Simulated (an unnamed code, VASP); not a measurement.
## TePtS (1T-PtSTe, 1 layer): VASP beside the unnamed code

Wanted: the spread between two codes on one cell, functional and k mesh. Of the first pair: The structure shown is the start of the unnamed-code relaxation below; VASP solves that cell, so the two are compared at the walk's first step.

Program: the unnamed code. Level of theory: plane waves, with VASP 6.6.1 beside it; PBE. Results are calculated unless marked as measured.

## Step 1: The starting structure

The cell holds 3 atoms: 1 Te, 1 Pt and 1 S. Its edges and angles: a = 3.795 Å, b = 3.795 Å, c = 17.338 Å, α = 90.0°, β = 90.0°, γ = 120.0°. Vacuum lies along c.

## Step 2: unnamed code: relaxation, PBE

The unnamed code runs on its default PAW (the set named soft_2) files.

The two programs are compared at the cell with which this relaxation starts, whose forces are those of its first step.

Input file input.yaml:

```yaml
crystal:
  lattice:
    - [3.795, 0.0, 0.0]
    - [-1.8975, 3.2865664074, 0.0]
    - [0.0, 0.0, 17.3382765599]
  atoms:
    - { symbol: Te, position: [0.6666666667, 0.3333333333, 0.432568945] }
    - { symbol: Pt, position: [0.0, 0.0, 0.5158441981] }
    - { symbol: S, position: [0.3333333333, 0.6666666667, 0.567431055] }
kpoints:
  mp_grid: { grid: [12, 12, 1] }
hamiltonian:
  xc: pbe
scf:
  occupations: { method: fermi_dirac, width: 0.05 }
  convergence: { dr2_threshold: 1.0e-08 }
efield:
  axis: 3
  dipole_correction: true
  ramp_position: 0.97
  ramp_width: 0.04
relax:
  f_tol: 0.01
  cell: { fix: [c, alpha, beta] }
output:
  write_potential: true
  write_density: true
  volumetric_format: npy
```

The run is started by

```bash
$ dft run input.yaml --threads 2 --pin off --max-ram 4096MiB --backend cpu --events-out ev --progress --plain --runs-dir out
```

Numbers of over 12 decimals in the logs are rounded to 6 here.

Log:

```text
Warning: relax.cell: scf.convergence.dr2_threshold = 1e-8 eV is looser than the 3e-10 eV advised for a relaxation that steers and ends on the stress (1e-10 eV for each atom of the cell: 3). What an SCF threshold leaves in a stress goes as its square root, and in the free energy as the threshold itself, and one threshold admits the most on a small cell: [figures from the program's tests cut] Set scf.convergence.dr2_threshold to 3e-10 eV or tighter. The threshold is an SCF's pass mark: one that does not reach it within its budget of iterations ends unconverged, or closes short of it on a stop that the run arms, and scf.convergence.dr2_threshold's page says what that costs each kind of run
Engine: dft, aarch64-unknown-linux-gnu
Pseudopotentials: kind: paw
Pseudopotential: Te, paw, valence charge 16, recommended cutoff 420 eV (normal), Te.paw
Pseudopotential: Pt, paw, valence charge 18, recommended cutoff 420 eV (normal), Pt.paw
Pseudopotential: S, paw, valence charge 6, recommended cutoff 420 eV (normal), S.paw
Functional definition: PBE
  parameter kappa = 0.804
  parameter beta = 0.066725
  exchange = pbe_x(kappa = kappa, mu = beta*pi^2/3)
  correlation = pbe_c(beta = beta)
Crystal: 3 atoms, lattice volume = 216.252 Å³
Basis set: ecut = 420 eV, 4197 PW (Γ), exchange–correlation on 54×54×240 points (8 copies of the dense FFT grid, shifted against one another)
Bands: 24, of which v1, the nominal top of the filled ones, is band 20 counted from 1 (19 counted from 0)
Symmetry: 6 space group operations
Space group: P3m1 (ITA 156), of the structure as read, at distance tolerance 6.0e-5 Å
k-points: 19 of 144 (time reversal used)
Non-local potential: Te, projectors of the file, l = 0: 2, l = 1: 2, l = 2: 2, l = 3: 2
Non-local potential: Pt, projectors of the file, l = 0: 3, l = 1: 2, l = 2: 2, l = 3: 1
Non-local potential: S, projectors of the file, l = 0: 2, l = 1: 2, l = 2: 2
PAW form: soft (Blöchl's): semilocal exchange-correlation on the pseudo side does not see the compensation charge
PAW one-centre angular grid: Te, 590 points (default); XC on 64 Gauss nodes
PAW one-centre angular grid: Pt, 590 points (default); XC on 64 Gauss nodes
PAW one-centre angular grid: S, 110 points (default); XC on 64 Gauss nodes
Initial density: superposition of atomic densities (neutral atoms: chi_scale 0, normalization atom), corrected by the library's trained network
Initial wavefunctions: pseudopotential atomic-orbital guess
Functional: x = pbe(κ = 0.804, μ = 0.219515), c = pbe(β = 0.066725)
SCF iter   1: F=—  HF=-20405.455787 eV  |F-HF|=—  |Δ(HF+E_count)|=         —  Δρ=2.40e-3  dr2=1.79e-2  ethr=1.77e-3  p=-0.101 e·Å  D=-8.47e-2 V/Å  ΔV_dip=1.47 eV  dr2_dipole=1.42e-3  V_vac-E_F(+/−)=5.65/4.18 eV  ⟨swp⟩=9.3  Hψ=2618  notcnv=0
efield: sawtooth ramp at fractional position 0.9700 (set: `efield.ramp_position`, or a place that a band, a saddle search or an elastic batch's reference lends), width 0.0400; the density the first Hamiltonian is built on has a dipole p = -0.101 e·Å; the dipole correction subtracts the counter field D = -8.47e-2 V/Å, which shifts the + side's vacuum level by +1.47 eV against the − side's; the planar-averaged density in the ramp window peaks in size at 3.1e-5 e/Å³
preconditioner: auto → LDOS  [insulator: Δε(μ)=0.306 eV  Ē_g=8.688 eV  σ=0.050 eV  W_gap=0.86  n_scr=40 (ndim 8)  ℏωp=11.8 eV  f_vac=0.663  D(μ)=0.16/eV (n_scr^D=2)  ε∞_Penn≈2.9  β→1.0]
SCF iter   2: F=—  HF=-20405.458573 eV  |F-HF|=—  |Δ(HF+E_count)|=   2.79e-3  Δρ=1.77e-3  dr2=2.53e-2  ethr=4.47e-5  p=-0.116 e·Å  D=-9.67e-2 V/Å  ΔV_dip=1.68 eV  dr2_dipole=4.44e-3  V_vac-E_F(+/−)=5.66/3.99 eV  ⟨swp⟩=4.1  Hψ=1354  notcnv=0
SCF iter   3: F=—  HF=-20405.454679 eV  |F-HF|=—  |Δ(HF+E_count)|=   3.89e-3  Δρ=7.64e-4  dr2=8.86e-3  ethr=4.47e-5  p=-0.100 e·Å  D=-8.36e-2 V/Å  ΔV_dip=1.45 eV  dr2_dipole=2.19e-3  V_vac-E_F(+/−)=5.62/4.17 eV  ⟨swp⟩=2.6  Hψ=853  notcnv=0
SCF iter   4: F=—  HF=-20405.453676 eV  |F-HF|=—  |Δ(HF+E_count)|=   1.00e-3  Δρ=3.20e-4  dr2=5.26e-4  ethr=2.22e-5  p=-0.105 e·Å  D=-8.78e-2 V/Å  ΔV_dip=1.52 eV  dr2_dipole=5.02e-5  V_vac-E_F(+/−)=5.64/4.12 eV  ⟨swp⟩=1.3  Hψ=478  notcnv=0
SCF iter   5: F=—  HF=-20405.453551 eV  |F-HF|=—  |Δ(HF+E_count)|=   1.24e-4  Δρ=6.68e-5  dr2=2.33e-5  ethr=1.32e-6  p=-0.106 e·Å  D=-8.85e-2 V/Å  ΔV_dip=1.54 eV  dr2_dipole=4.17e-6  V_vac-E_F(+/−)=5.64/4.11 eV  ⟨swp⟩=2.0  Hψ=729  notcnv=0
SCF iter   6: F=—  HF=-20405.453542 eV  |F-HF|=—  |Δ(HF+E_count)|=   9.22e-6  Δρ=2.22e-5  dr2=1.80e-6  ethr=5.83e-8  p=-0.106 e·Å  D=-8.88e-2 V/Å  ΔV_dip=1.54 eV  dr2_dipole=9.99e-9  V_vac-E_F(+/−)=5.64/4.10 eV  ⟨swp⟩=2.0  Hψ=762  notcnv=0
[...]
Initial wavefunctions: pseudopotential atomic-orbital guess (no wavefunctions were taken with the density)
iter 1 solved again at ethr=1.33e-6 eV; its pass at ethr=3.10e-3 eV (dr2=5.32e-4 eV) is discarded
SCF iter   1: F=—  HF=-20405.860752 eV  |F-HF|=—  |Δ(HF+E_count)|=         —  Δρ=6.37e-5  dr2=2.16e-7  ethr=1.33e-6  p=-0.105 e·Å  D=-8.74e-2 V/Å  ΔV_dip=1.51 eV  dr2_dipole=1.54e-10  V_vac-E_F(+/−)=5.79/4.28 eV  ⟨swp⟩=3.5  Hψ=3679  notcnv=0
efield: sawtooth ramp at fractional position 0.9700 (set: `efield.ramp_position`, or a place that a band, a saddle search or an elastic batch's reference lends), width 0.0400; the density the first Hamiltonian is built on has a dipole p = -0.105 e·Å; the dipole correction subtracts the counter field D = -8.74e-2 V/Å, which shifts the + side's vacuum level by +1.51 eV against the − side's; the planar-averaged density in the ramp window peaks in size at 3.5e-6 e/Å³
eigensolver tolerance schedule: the retry pair's looser diagonalisation over-reported the residual by 2458.56 of it (diagonalisation noise at an unbounded share of the residual, at the tolerance the schedule requests for it); recorded, not acted on — ethr = c·dr2/N_el stays at c = 1.0e-1
preconditioner: auto → Resta (q_TF=auto, 2.057 Å⁻¹)  ε∞=3.1  [insulator: Δε(μ)=0.910 eV  Ē_g=8.206 eV  σ=0.050 eV  W_gap=1.00  n_scr=40 (ndim 8)  ℏωp=11.8 eV  f_vac=0.650  D(μ)=0.00/eV (n_scr^D=0)  ε∞_Penn≈3.1  vacuum switching on, ρ_ref=4.9e-3 e/Å³]
SCF iter   2: F=—  HF=-20405.861367 eV  |F-HF|=—  |Δ(HF+E_count)|=   6.15e-4  Δρ=3.18e-5  dr2=6.18e-8  ethr=5.41e-10  p=-0.105 e·Å  D=-8.74e-2 V/Å  ΔV_dip=1.51 eV  dr2_dipole=2.42e-10  V_vac-E_F(+/−)=5.79/4.28 eV  ⟨swp⟩=4.4  Hψ=1357  notcnv=0
SCF iter   3: F=—  HF=-20405.861692 eV  |F-HF|=—  |Δ(HF+E_count)|=   3.25e-4  Δρ=5.14e-6  dr2=5.59e-8  ethr=1.54e-10  p=-0.105 e·Å  D=-8.74e-2 V/Å  ΔV_dip=1.51 eV  dr2_dipole=8.64e-9  V_vac-E_F(+/−)=5.79/4.28 eV  ⟨swp⟩=3.3  Hψ=839  notcnv=0
SCF iter   4: F=—  HF=-20405.861705 eV  |F-HF|=—  |Δ(HF+E_count)|=   1.30e-5  Δρ=1.71e-6  dr2=1.18e-8  ethr=1.40e-10  p=-0.105 e·Å  D=-8.74e-2 V/Å  ΔV_dip=1.51 eV  dr2_dipole=2.22e-9  V_vac-E_F(+/−)=5.79/4.28 eV  ⟨swp⟩=2.4  Hψ=602  notcnv=0
SCF iter   5: F=-20405.861708 eV  HF=-20405.861707 eV  |F-HF|=7.70e-7  |Δ(HF+E_count)|=   2.44e-6  Δρ=6.40e-7  dr2=1.28e-9  ethr=2.50e-11  p=-0.105 e·Å  D=-8.74e-2 V/Å  ΔV_dip=1.51 eV  dr2_dipole=8.18e-11  V_vac-E_F(+/−)=5.79/4.28 eV  ⟨swp⟩=14.0  Hψ=3242  notcnv=0
SCF 5 converged in 5 iterations: F = -20405.861708 eV  dr2 = 1.28e-9
relax step   5: F+E_penalty+E_count = -20405.86170803 eV  Δ(F+E_penalty+E_count) = -1.255e-4 eV  max|allowed force component| = 2.853e-3 eV/Å  Δτ_max = 0.0000 Å  P = -0.002 GPa  Ω = 218.053 Å³  fix = [c, alpha, beta]  reactions: c -0.001 GPa  stress off target by 2.01e-3 GPa on what of the cell is left free  SCF on the basis re-selected at this cell (its energy is not comparable with the rows above)  (5 SCF iters)
basis re-selected at this cell: Δ(F+E_penalty+E_count) = -1.255e-4 eV, ΔP = -0.001 GPa vs the last step (what re-selecting the basis moved, of the pressure what is left beyond the Pulay correction that the steps carried, after the strain that the cell walked since its last selection, with what the two solves' SCF thresholds leave and, on support functions, any second-order correction that the steps lacked; it is no m [...]
WARN: The input density's exchange-correlation potential varies sharply where the density is thin. Do not read a vacuum level from v_tot or v_xc, or from such a field of the output density. On a cell that repeats whose density bears no net charge and no dipole along the vacuum's axis use v_es (v_loc + v_h of the components); under efield.dipole_correction with no amplitude use v_es + v_field, which holds any external [...]
SCF converged after 5 iterations
Free energy (F): -20405.861708 eV
Harris-Foulkes:  -20405.861707 eV  (|F-HF|=7.70e-7)
Internal energy: -20405.861691 eV  (E = F + TS)
E sigma→0 (E₀):  -20405.861700 eV
Entropy (-TS):   -0.000017 eV (-0.006 meV/atom)
Fermi energy:    0.100900 eV
Dipole field:    D = -0.087371 V/Å  (p = -0.105285 e·Å, saw-weighted, corrected)
Work function:   Φ+ = 5.7926 eV   Φ− = 4.2778 eV
Levels:          The Fermi level and band energies are counted from a zero that moves with the ramp; work functions are not
--- Per-component energies (eV) ---
  E_band       = -999.637586
  E_kinetic    = 923.036361
  E_local      = -24022.953489  (includes V_loc(G=0)·N_el)
  E_nonlocal   = -82.972913
  E_hartree    = 11675.195567
  E_xc         = -482.394162
  E_vxc        = -493.325557  (∫ρ·V_xc dr)
  E_paw        = -14716.594828  (= ΣΔE_a)
  E_vpaw       = -673.659009  (= ΣTr[D̂ρ^β])
  E_aug_tail   = 0.000023  (compensation charges beyond the density's cutoff)
  E_efield     = 0.004599  (sawtooth field / dipole correction)
  E_vefield    = -0.159958  (∫n·V_field dr)
  E_ewald      = 6300.817150
  E_smearing   = -0.000017  (= −TS)
  E_closure    = -0.000000  (closes the sum)
  Σ components = -20405.861708   (vs F -20405.861708, Δ=0.00e0)
--- Forces (eV/Å), atoms counted from 1 ---
  atom   1  Te    -0.00000000    -0.00000000     0.00207090
  atom   2  Pt     0.00000000     0.00000000    -0.00285240
  atom   3  S      0.00000000     0.00000000     0.00078275
  max |Σ_I F_I| component: 1.25e-6 eV/Å
--- Stress (GPa, compression-positive) ---
       -0.002010       0.000000      -0.000000
        0.000000      -0.002010       0.000000
        0.000000       0.000000      -0.001464
  P = ⅓ Tr σ = -0.0018 GPa (-0.018 kbar)
--- Band table (eV; the first three rows and the last of 19) ---
  k-point 0: bands = [... 16 lower, -2.0540, -0.8377, -0.4868, -0.4868, 2.4313, 2.4313, 3.5078, 4.6423]
  k-point 1: bands = [... 16 lower, -2.1550, -0.9383, -0.5054, -0.4698, 1.9250, 2.3051, 3.6896, 4.8771]
  k-point 2: bands = [... 16 lower, -2.4809, -1.0676, -0.6269, -0.4161, 1.0676, 2.0781, 4.0981, 5.1517]
  k-point 18: bands = [... 16 lower, -3.4026, -2.4360, -1.8274, -1.4068, 0.5092, 1.6949, 4.7460, 6.5607]
--- Relaxed structure (4 steps of the walk, 4 accepted, 1 SCFs on fresh bases) ---
  F+E_penalty+E_count = -20405.86170803 eV   max|allowed force component| = 2.853e-3 eV/Å   (the final SCF, on the basis selected at the relaxed cell)
  cell:  # Å, volume = 218.0531 Å³
    - [3.810771, 5.836490116579927e-19, 0]
    - [-1.905386, 3.300225, 0]
    - [0, 0, 17.3382765599]
  atoms:
    - { symbol: Te, position: [0.666667, 0.333333, 0.427260] }
    - { symbol: Pt, position: [-4.893382677651035e-18, 0, 0.510056] }
    - { symbol: S, position: [0.333333, 0.666667, 0.578528] }
```

Run time: 19 s. Hardware: 2 threads of Arm Neoverse V2, shared host; peak memory 0.48 GiB.

## Step 3: VASP: single point, PBE, start cell, pair 1

The same cell, functional, mesh and smearing now go to VASP, with its own data sets.

Lines of VASP's logs that name or quote its potential files are left out.

Input file INCAR:

```
SYSTEM = TePtS
PREC = Accurate
ENCUT = 400
EDIFF = 1E-06
NELM = 120
ISMEAR = -1
SIGMA = 0.05
LREAL = .FALSE.
ALGO = Normal
GGA = PE
NBANDS = 17
LASPH = .TRUE.
LORBIT = 11
LWAVE = .FALSE.
LCHARG = .FALSE.
ISIF = 2
LDIPOL = .TRUE.
IDIPOL = 3
DIPOL = 0.5 0.5 0.506
LVHAR = .TRUE.
GGA_COMPAT = .FALSE.
EFERMI = MIDGAP
NELMDL = -8
```

Input file POSCAR:

```
TePtS
1.0
    3.7950000000      0.0000000000      0.0000000000
   -1.8975000000      3.2865660000      0.0000000000
    0.0000000000      0.0000000000     17.3382770000
Te Pt S
1 1 1
Direct
    0.6666666667      0.3333333333      0.4325689340
    0.0000000000      0.0000000000      0.5158441638
    0.3333333333      0.6666666667      0.5674310660
```

Input file KPOINTS:

```
Automatic mesh
0
Gamma
12 12 1
0 0 0
```

PAW data sets: Te, Pt and S (PBE family, release 64).

The run is started by

```bash
$ mpirun -np 1 vasp_std
```

Log:

```text
[banner, memory and clock lines left out]
running    1 mpi-ranks, on    1 nodes
 distrk:  each k-point on    1 cores,    1 groups
 distr:  one band on    1 cores,    1 groups

 POSCAR found type information on POSCAR TePtS
 POSCAR found :  3 types and       3 ions
 LDA part: xc-table for (Slater+PW92), standard interpolation
 POSCAR, INCAR and KPOINTS ok, starting setup
 FFT: planning ... GRIDC
 FFT: planning ... GRID_SOFT
 FFT: planning ... GRID
 WAVECAR not read
 entering main loop
       N       E                     dE             d eps       ncg     rms          rms(c)
DAV:   1     0.144043371430E+03    0.14404E+03   -0.67918E+03   646   0.788E+02
DAV:   2    -0.116210067885E+01   -0.14521E+03   -0.13842E+03   882   0.168E+02
DAV:   3    -0.145435872169E+02   -0.13381E+02   -0.13205E+02   793   0.607E+01
DAV:   4    -0.148525746908E+02   -0.30899E+00   -0.30863E+00   961   0.102E+01
DAV:   5    -0.148564843524E+02   -0.39097E-02   -0.39095E-02   929   0.104E+00
DAV:   6    -0.148565331173E+02   -0.48765E-04   -0.48765E-04   970   0.114E-01
DAV:   7    -0.148565340045E+02   -0.88727E-06   -0.88735E-06   930   0.120E-02
DAV:   8    -0.148565340140E+02   -0.94735E-08   -0.95027E-08   714   0.146E-03    0.165E+01
DAV:   9    -0.139387629164E+02    0.91777E+00   -0.53400E+00   883   0.205E+01    0.107E+01
DAV:  10    -0.138707777950E+02    0.67985E-01   -0.13895E+00   820   0.110E+01    0.396E+00
DAV:  11    -0.138031493712E+02    0.67628E-01   -0.21500E-01   822   0.442E+00    0.879E-01
DAV:  12    -0.138006137419E+02    0.25356E-02   -0.36821E-02   894   0.112E+00    0.254E-01
DAV:  13    -0.138008293730E+02   -0.21563E-03   -0.33868E-03   798   0.347E-01    0.230E-01
DAV:  14    -0.138009344584E+02   -0.10509E-03   -0.71633E-04   838   0.159E-01    0.104E-01
DAV:  15    -0.138009794002E+02   -0.44942E-04   -0.38607E-04   822   0.104E-01    0.370E-02
DAV:  16    -0.138010144657E+02   -0.35065E-04   -0.81849E-05   758   0.490E-02    0.943E-03
DAV:  17    -0.138010367887E+02   -0.22323E-04   -0.14568E-05   916   0.224E-02    0.865E-03
DAV:  18    -0.138010886640E+02   -0.51875E-04   -0.23672E-05   731   0.176E-02    0.843E-03
DAV:  19    -0.138010989968E+02   -0.10333E-04   -0.10622E-06   701   0.524E-03    0.269E-03
DAV:  20    -0.138011251001E+02   -0.26103E-04   -0.59534E-06   751   0.745E-03    0.248E-03
DAV:  21    -0.138011402439E+02   -0.15144E-04   -0.16876E-06   670   0.391E-03    0.130E-03
DAV:  22    -0.138011445427E+02   -0.42988E-05   -0.22091E-07   699   0.168E-03    0.100E-03
DAV:  23    -0.138011491539E+02   -0.46112E-05   -0.42201E-07   633   0.173E-03    0.103E-03
DAV:  24    -0.138011496164E+02   -0.46255E-06   -0.37697E-08   715   0.648E-04
   1 F= -.13801150E+02 E0= -.13799936E+02  d E =-.242729E-02
```

[end of part 1 of 2]

[Lines on the potential files, build, host, timing and source positions are cut from VASP's logs without a mark.]

[Logs are printed without paths, hosts, clocks, repeated set-up lines and the standing remarks that a program may print on its own settings, such as how far it seeks lower states.]

[Hosts, paths, dates, database ids (printed as entryN), source tags and the programs' standing remarks are cut or masked in the printed files.]

[VASP runs that did not converge can be left out without a line of their own.]
